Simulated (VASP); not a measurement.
A convergence study with VASP on ZnSe (zinc blende): one setting is varied, all else stays as given below, so the limit is that of these other settings. ε∞ is the independent-particle value. The Γ-centred 7×7×7 mesh is too coarse for its absolute size: it gives the small direct gap at Γ too much weight, so every ε∞ here is too high, and only the trend with the number of bands is meaningful.

```
ZnSe
1.0
    0.00000     2.83500     2.83500
    2.83500     0.00000     2.83500
    2.83500     2.83500     0.00000
Zn Se
1 1
Direct
  0.00000   0.00000   0.00000
  0.25000   0.25000   0.25000
```

The numbers are results of LDA (Ceperley-Alder, Perdew-Zunger), VASP's LDA PAW potentials (set 64) (plane waves; VASP), not measurements. The tightest run used: 550 eV cut-off, 7×7×7 Γ-centred mesh, Gaussian smearing of 0.050 eV, potentials Zn Se.

Q: The settings run are NBANDS = 10; NBANDS = 11; NBANDS = 13; NBANDS = 17; NBANDS = 25; NBANDS = 41; NBANDS = 73; NBANDS = 137. From which on does the mean ε∞ stay within 0.3  of the tightest run?

A: From NBANDS = 17 on: it is off by 0.12 there and by no more than 0.3 in any finer run, while NBANDS = 13 is off by 0.32.
```csv
setting,mean ε∞,bands,difference judged ()
NBANDS = 10,7.58,10,2.27
NBANDS = 11,8.75,11,1.10
NBANDS = 13,9.53,13,0.32
NBANDS = 17,9.72,17,0.12
NBANDS = 25,9.77,25,0.07
NBANDS = 41,9.80,41,0.05
NBANDS = 73,9.81,73,0.03
NBANDS = 137,9.85,137,0.00
```

The compound is ZnSe in the zinc blende structure. The cell was not relaxed at this level.
